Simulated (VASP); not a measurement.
A cell of Y (hcp) near equilibrium:

```xyz
2
Lattice="1.8284 -3.1669 0.0000 1.8284 3.1669 0.0000 0.0000 0.0000 5.6438" Properties=species:S:1:pos:R:3 pbc="T T T"
Y      1.8284     1.0556     1.4110
Y      1.8284    -1.0556     4.2329
```

Method: PBE GGA, VASP's PBE PAW potentials (set 64) (plane waves; VASP 6.6.1).

```csv
run,ΔE (meV/atom),σxx,σyy,σzz,"largest shear component, with its sign (GPa)",largest force (eV/Å)
as it is,0.0,0.02,0.02,0.02,0.00,0.000
after one change,14.3,1.21,3.42,0.93,0.00,0.001
```
Stress is in GPa, positive when the cell is compressed.

Task: What was changed between the two runs?
(A) uniaxial strain of -4.0 % along y with the ions relaxed
(B) atom 2 (Y) moved by 0.050 Å along x
(C) atom 1 (Y) moved by 0.100 Å along y
(D) atom 1 (Y) moved by 0.050 Å along y

Result: A, uniaxial strain of -4.0 % along y with the ions relaxed

The compound is Y in the hcp structure.
